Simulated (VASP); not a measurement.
Calculation: optB86b-vdW, VASP's PBE PAW potentials (set 64) (plane waves; VASP 6.6.1).

VASP ran on this input.

KPOINTS:
```
Automatic mesh
0
Gamma
10 10 4
0 0 0
```

### POSCAR
```
C
1
    1.2338764353    -2.1371361784     0.0000000000
    1.2338764353     2.1371361784     0.0000000000
    0.0000000000     0.0000000000     6.5854751067
C
4
Direct
  0.0000000000   0.0000000000   0.2500000000
  0.0000000000   0.0000000000   0.7500000000
  0.3333330000   0.6666670000   0.2500000000
  0.6666670000   0.3333330000   0.7500000000
```

**INCAR**
```
# general
SYSTEM   = C
PREC     = Accurate
ENCUT    = 520
LREAL    = F   # projection in real space or not
LASPH    = T   # aspherical one-centre terms

# electronic loop
EDIFF    = 1E-7   # SCF stop (eV)
NELM     = 100   # most electronic steps
ALGO     = Normal

# smearing
ISMEAR   = 0
SIGMA    = 0.05   # width (eV)

# functional
GGA      = MK
LUSE_VDW = T
AGGAC    = 0.0
PARAM1   = 0.1234
PARAM2   = 1.0

# ions
IBRION   = 2   # conjugate gradients
NSW      = 30
ISIF     = 4   # ions and shape, fixed volume
EDIFFG   = -0.01

# output
LWAVE    = F
LCHARG   = F
```

POTCAR, in this order: C (PBE.64 set). Program: vasp_std.

The run wrote:

File OSZICAR:
```
       N       E                     dE             d eps       ncg     rms          rms(c)
DAV:   1     0.510938950852E+02    0.51094E+02   -0.84125E+03  1008   0.124E+03
DAV:   2    -0.310564957371E+02   -0.82150E+02   -0.76496E+02  1412   0.230E+02
DAV:   3    -0.347735662051E+02   -0.37171E+01   -0.36891E+01  1296   0.497E+01
DAV:   4    -0.348207998135E+02   -0.47234E-01   -0.47148E-01  1248   0.638E+00
DAV:   5    -0.348219658359E+02   -0.11660E-02   -0.11649E-02  1256   0.938E-01    0.896E+00
DAV:   6    -0.330893464960E+02    0.17326E+01   -0.17896E+00  1200   0.914E+00    0.522E+00
DAV:   7    -0.325466438071E+02    0.54270E+00   -0.19957E+00  1188   0.980E+00    0.133E+00
DAV:   8    -0.325521645732E+02   -0.55208E-02   -0.63363E-02  1128   0.173E+00    0.127E-01
DAV:   9    -0.325518522457E+02    0.31233E-03   -0.15915E-03  1288   0.320E-01    0.638E-02
DAV:  10    -0.325519552250E+02   -0.10298E-03   -0.15826E-04  1248   0.113E-01    0.298E-02
DAV:  11    -0.325519580138E+02   -0.27888E-05   -0.49417E-06  1276   0.207E-02    0.326E-03
DAV:  12    -0.325519582558E+02   -0.24201E-06   -0.30213E-07  1264   0.490E-03    0.869E-04
DAV:  13    -0.325519582585E+02   -0.26810E-08   -0.68789E-08   960   0.236E-03
   1 F= -.32551958E+02 E0= -.32551958E+02  d E =-.325520E+02
       N       E                     dE             d eps       ncg     rms          rms(c)
DAV:   1    -0.325522524799E+02   -0.29422E-03   -0.10004E-02  1032   0.857E-01    0.600E-02
DAV:   2    -0.325520934219E+02    0.15906E-03   -0.22630E-04  1256   0.115E-01    0.349E-02
DAV:   3    -0.325520225256E+02    0.70896E-04   -0.22797E-04  1228   0.103E-01    0.902E-03
DAV:   4    -0.325520221241E+02    0.40158E-06   -0.10300E-05  1188   0.236E-02    0.314E-03
DAV:   5    -0.325520218710E+02    0.25311E-06   -0.12469E-06  1256   0.827E-03    0.528E-04
DAV:   6    -0.325520218864E+02   -0.15404E-07   -0.37946E-08   812   0.156E-03
   2 F= -.32552022E+02 E0= -.32552022E+02  d E =-.636278E-04
```

OUTCAR:
```
------------------------ aborting loop because EDIFF is reached ----------------------------------------
  FORCE on cell =-STRESS in cart. coord.  units (eV):
  Direction    XX          YY          ZZ          XY          YZ          ZX
  --------------------------------------------------------------------------------------
  Total        0.0940007      0.0940007      0.0675817     -0.0000000      0.0000000      0.0000000
  in kB        4.3363136      4.3363116      3.1175899     -0.0000000      0.0000000      0.0000000
  external PRESSURE =       3.9300717 kB  Pullay stress =       0.0000000 kB
  volume of cell :       34.73
      direct lattice vectors                 reciprocal lattice vectors
     1.233196658 -2.135958771 -0.000000000     0.405450337 -0.234086915  0.000000000
     1.233196658  2.135958771  0.000000000     0.405450337  0.234086915  0.000000000
    -0.000000000 -0.000000000  6.592737353     0.000000000 -0.000000000  0.151682063
 POSITION                                       TOTAL-FORCE (eV/Angst)
 -----------------------------------------------------------------------------------
      1.23320     -2.13596      1.64818         0.000000     -0.000000      0.000000
      2.46639     -0.00000      4.94455        -0.000000      0.000000     -0.000000
      1.23320      0.71199      1.64818        -0.000000      0.000000     -0.000000
      1.23320     -0.71199      4.94455         0.000000     -0.000000      0.000000
 -----------------------------------------------------------------------------------
    total drift:                                0.000000     -0.000000      0.000000
  FREE ENERGIE OF THE ION-ELECTRON SYSTEM (eV)
  ---------------------------------------------------
  free  energy   TOTEN  =       -32.5520218864 eV

  energy  without entropy=      -32.5520218864  energy(sigma->0) =      -32.55202189

 reached required accuracy - stopping structural energy minimisation
```
(Selected blocks of OUTCAR.)

**CONTCAR**
```
C
   1.00000000000000
     1.2331966580333633   -2.1359587705882688   -0.0000000000000000
     1.2331966580333633    2.1359587705882688    0.0000000000000000
    -0.0000000000000000   -0.0000000000000000    6.5927373528087791
  C
     4
Direct
     1.0000000000000000    0.0000000000000000    0.2500000000000000
     1.0000000000000000    1.0000000000000000    0.7500000000000000
     0.3333330000000032    0.6666669999999968    0.2500000000000000
     0.6666669999999968    0.3333330000000032    0.7500000000000000
```

### OUTCAR
```
 val. band max:        4.2899173731   @ k =   0.3000   0.3000   0.0000

 cond. band min:       5.4174867331   @ k =   0.3000   0.3000   0.0000


 Fermi energy:         4.5123617779

 k-point     1 :       0.0000    0.0000    0.0000
  band No.  band energies     occupation
      1     -14.8463      2.00000
      2     -14.4931      2.00000
      3      -3.8645      2.00000
      4      -1.6618      2.00000
      5       1.7091      2.00000
      6       1.7092      2.00000
      7       1.7314      2.00000
      8       1.7315      2.00000
      9       9.0029      0.00000
     10      13.0898      0.00000
     11      13.0910      0.00000
     12      13.1524      0.00000

 k-point     2 :       0.1000    0.0000    0.0000
  band No.  band energies     occupation
      1     -14.6082      2.00000
      2     -14.2599      2.00000
      3      -3.5745      2.00000
      4      -1.3926      2.00000
      5       0.7897      2.00000
      6       0.8366      2.00000
      7       1.2329      2.00000
      8       1.2703      2.00000
      9       9.2883      0.00000
     10      13.1440      0.00000
     11      13.2585      0.00000
     12      14.0716      0.00000

 k-point     3 :       0.2000    0.0000    0.0000
  band No.  band energies     occupation
      1     -13.8977      2.00000
      2     -13.5645      2.00000
      3      -2.7135      2.00000
      4      -1.3943      2.00000
      5      -1.3012      2.00000
      6      -0.5997      2.00000
      7       0.2177      2.00000
      8       0.2706      2.00000
      9      10.1457      0.00000
     10      12.9286      0.00000
     11      13.0456      0.00000
     12      13.1893      0.00000

 k-point     4 :       0.3000    0.0000    0.0000
  band No.  band energies     occupation
      1     -12.7283      2.00000
      2     -12.4195      2.00000
      3      -4.0168      2.00000
      4      -3.8742      2.00000
      5      -1.3176      2.00000
      6      -0.7685      2.00000
...
```

The compound is C in the graphite structure. This run relaxes it at fixed volume. The gap between the printed band edges is an artefact of the k-mesh: graphite is a semimetal whose bands meet at K, which the 10×10 in-plane mesh misses. Symmetry was kept, so distortions that lower it aren't found.
